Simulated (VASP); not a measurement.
Output of a VASP run:

### OSZICAR
```
       N       E                     dE             d eps       ncg     rms          rms(c)
DAV:   1     0.716061953681E+03    0.71606E+03   -0.31838E+04  4312   0.162E+03
DAV:   2    -0.769772340018E+01   -0.72376E+03   -0.70168E+03  4056   0.500E+02
DAV:   3    -0.685138140591E+02   -0.60816E+02   -0.58702E+02  4922   0.150E+02
DAV:   4    -0.702798107971E+02   -0.17660E+01   -0.17536E+01  4776   0.256E+01
DAV:   5    -0.703154178039E+02   -0.35607E-01   -0.35535E-01  4808   0.397E+00    0.354E+01
DAV:   6    -0.720747980679E+02   -0.17594E+01   -0.22307E+02  5008   0.994E+01    0.304E+01
DAV:   7    -0.614287629270E+02    0.10646E+02   -0.84515E+01  4508   0.630E+01    0.855E+00
DAV:   8    -0.614483171476E+02   -0.19554E-01   -0.33616E+00  4284   0.884E+00    0.294E+00
DAV:   9    -0.614031531392E+02    0.45164E-01   -0.31593E-01  4894   0.352E+00    0.136E+00
DAV:  10    -0.614072950686E+02   -0.41419E-02   -0.25333E-02  5160   0.947E-01    0.729E-01
DAV:  11    -0.614087386330E+02   -0.14436E-02   -0.13547E-02  5002   0.572E-01    0.234E-01
DAV:  12    -0.614089004277E+02   -0.16179E-03   -0.11336E-03  4480   0.246E-01    0.127E-01
DAV:  13    -0.614089071048E+02   -0.66771E-05   -0.60810E-05  4580   0.682E-02    0.614E-02
DAV:  14    -0.614089137897E+02   -0.66849E-05   -0.96503E-06  4210   0.227E-02    0.281E-02
DAV:  15    -0.614089130578E+02    0.73195E-06   -0.45838E-06  3462   0.151E-02
   1 F= -.61408913E+02 E0= -.61407554E+02  d E =-.614089E+02  mag=     3.9649
       N       E                     dE             d eps       ncg     rms          rms(c)
DAV:   1    -0.614119626748E+02   -0.30489E-02   -0.48927E-02  4220   0.234E+00    0.509E-01
DAV:   2    -0.614120827610E+02   -0.12009E-03   -0.60445E-02  4636   0.176E+00    0.477E-01
DAV:   3    -0.614092375201E+02    0.28452E-02   -0.16834E-02  4640   0.937E-01    0.699E-02
DAV:   4    -0.614092338016E+02    0.37185E-05   -0.55586E-04  4618   0.108E-01    0.480E-02
DAV:   5    -0.614092157419E+02    0.18060E-04   -0.54024E-05  4468   0.586E-02    0.142E-02
DAV:   6    -0.614092147813E+02    0.96068E-06   -0.47131E-06  3892   0.130E-02
   2 F= -.61409215E+02 E0= -.61407893E+02  d E =-.301723E-03  mag=     3.9719
```

OUTCAR:
```
------------------------ aborting loop because EDIFF is reached ----------------------------------------
  FORCE on cell =-STRESS in cart. coord.  units (eV):
  Direction    XX          YY          ZZ          XY          YZ          ZX
  --------------------------------------------------------------------------------------
  Total       -0.0448155     -0.0448155     -0.0448155      0.0000000      0.0000000      0.0000000
  in kB       -0.7814839     -0.7814839     -0.7814839      0.0000000      0.0000000      0.0000000
  external PRESSURE =      -0.7814839 kB  Pullay stress =       0.0000000 kB
  volume of cell :       91.88
      direct lattice vectors                 reciprocal lattice vectors
     4.512385244 -0.000000000  0.000000000     0.221612284 -0.000000000  0.000000000
     0.000000000  4.512385244  0.000000000     0.000000000  0.221612284  0.000000000
    -0.000000000 -0.000000000  4.512385244    -0.000000000 -0.000000000  0.221612284
 POSITION                                       TOTAL-FORCE (eV/Angst)
 -----------------------------------------------------------------------------------
      1.63909      0.61710      3.89528         0.005945     -0.005945      0.005945
      0.61710      3.89528      1.63909        -0.005945      0.005945      0.005945
      3.89528      1.63909      0.61710         0.005945      0.005945     -0.005945
      2.87329      2.87329      2.87329        -0.005945     -0.005945     -0.005945
      2.95408      3.81450      0.69789         0.005402     -0.005402      0.005402
      3.81450      0.69789      2.95408        -0.005402      0.005402      0.005402
      0.69789      2.95408      3.81450         0.005402      0.005402     -0.005402
      1.55831      1.55831      1.55831        -0.005402     -0.005402     -0.005402
 -----------------------------------------------------------------------------------
    total drift:                                0.000001      0.000003      0.000000
  FREE ENERGIE OF THE ION-ELECTRON SYSTEM (eV)
  ---------------------------------------------------
  free  energy   TOTEN  =       -61.4092147813 eV

  energy  without entropy=      -61.4052508213  energy(sigma->0) =      -61.40789346

 total charge

# of ion       s       p       d       tot
------------------------------------------
    1        0.335   6.391   5.292  12.019
    2        0.335   6.391   5.292  12.019
    3        0.335   6.391   5.292  12.019
    4        0.335   6.391   5.292  12.019
    5        0.744   0.907   0.000   1.651
    6        0.744   0.907   0.000   1.651
    7        0.744   0.907   0.000   1.651
    8        0.744   0.907   0.000   1.651
--------------------------------------------------
tot          4.316  29.194  21.168  54.678

 magnetization (x)

# of ion       s       p       d       tot
------------------------------------------
    1        0.001   0.007   1.042   1.050
    2        0.001   0.007   1.042   1.050
    3        0.001   0.007   1.042   1.050
    4        0.001   0.007   1.042   1.050
    5       -0.013  -0.035   0.000  -0.048
    6       -0.013  -0.035   0.000  -0.048
    7       -0.013  -0.035   0.000  -0.048
    8       -0.013  -0.035   0.000  -0.048
--------------------------------------------------
tot         -0.049  -0.109   4.168   4.010

 reached required accuracy - stopping structural energy minimisation
```
(Selected blocks of OUTCAR.)

**POSCAR**
```
MnSi
1
    4.5103744739    -0.0000000000     0.0000000000
   -0.0000000000     4.5103744739     0.0000000000
    0.0000000000     0.0000000000     4.5103744739
Mn Si
4 4
Direct
  0.3632843936   0.1367156064   0.8632843936
  0.1367156064   0.8632843936   0.3632843936
  0.8632843936   0.3632843936   0.1367156064
  0.6367156064   0.6367156064   0.6367156064
  0.6543728546   0.8456271454   0.1543728546
  0.8456271454   0.1543728546   0.6543728546
  0.1543728546   0.6543728546   0.8456271454
  0.3456271454   0.3456271454   0.3456271454
```

**Question.** Write an INCAR and KPOINTS that could have produced this output.

**Answer.** Several could match; the one computed here: the input of the run itself, PBE GGA, plane waves, VASP's PBE PAW potentials (set 64).

**INCAR**
```
ALGO = Normal
EDIFF = 1E-6
EDIFFG = -0.02
ENCUT = 400
GGA = PE
IBRION = 2
ISIF = 3
ISMEAR = 1
ISPIN = 2
LASPH = .TRUE.
LCHARG = .FALSE.
LMAXMIX = 4
LORBIT = 10
LREAL = .FALSE.
LWAVE = .FALSE.
NELM = 100
NSW = 60
PREC = Accurate
SIGMA = 0.1
SYSTEM = MnSi
```

### KPOINTS
```
Automatic
0
Gamma
  6 6 6
```

POTCAR, in this order: Mn_pv Si (PBE.64 set). Program: vasp_std. The INCAR's line for the spin-polarised start is left out here.

The run has a spin-polarised start. Other spin orders were not tried in this run.

The structure comes from a computed database's MnSi entry (P2_13); how it stands against other phases isn't given here. This run relaxes it. Symmetry was kept, so distortions that lower it aren't found. The start is the result of an earlier pass.
